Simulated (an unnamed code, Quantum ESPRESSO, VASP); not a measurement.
SrSi2Pd2 (I4/mmm, 5 atoms in the cell) computed with different codes at matched settings

Self-consistent single point.

```
Sr(SiPd)2
1.0
   -2.15218     2.15218     5.00017
    2.15218    -2.15218     5.00017
    2.15218     2.15218    -5.00017
Sr Si Pd
1 2 2
Direct
  0.00000   0.00000   0.00000
  0.37361   0.37361   0.00000
  0.62639   0.62639   0.00000
  0.25000   0.75000   0.50000
  0.75000   0.25000   0.50000
```

All programs got the same cell, k-point mesh and kind of occupations (in the unnamed code's words: kpoints.mp_grid.grid = 9 9 9; scf.occupations.method = gaussian; scf.occupations.width = 0.0147 Ry); potentials, basis and cutoffs are each program's usual ones.

| code | model | pressure (GPa) | largest force (eV/Å) | cutoff |
|---|---|---|---|---|
| unnamed code | LDA (PW92), PAW files made with PBE | -5.62 | 0.287 | default |
| Quantum ESPRESSO | LDA (PZ), GBRV 1.5 ultrasoft (LDA) pseudopotentials | -5.46 | 0.258 | 40 Ry |
| VASP | LDA (PZ), VASP's LDA PAW potentials (set 64) | -5.37 | 0.246 | 300 eV |

The spread over the programs that give each value: pressure within 0.25 GPa; largest force within 0.041 eV/Å.

The starting cell comes from a database of computed structures (which also holds hypothetical and non-ambient phases and stackings), without a prior relaxation at this level. On the unnamed code's run: Spin polarisation is off. In the base run, with a pressure of about -6 GPa the cell is away from its equilibrium volume at this level.

Problem. Why do the programs differ, and what cannot be compared?

Solution. Differences of this kind can come from the potentials, where these differ, and from what each basis and cutoff leave unconverged. The valence holds different numbers of electrons (unnamed code 54, Quantum ESPRESSO 50, VASP 38). The zero of total energies and Fermi levels follows the potentials and each program's conventions, so they are not compared here. The unnamed code's pressure is given at a fixed set of plane waves, as the other plane-wave codes print theirs. The same LDA comes in different parametrisations, which differ slightly.

VASP's run is marked for a possible Pulay error in its stress at this cutoff; no cutoff test was made.

Left out of this page: ABINIT (stopped by limits of time or memory); GPAW, CP2K, Elk, FLEUR and SIESTA (not drawn, or without a comparable value).

Keys are those of the unnamed code.
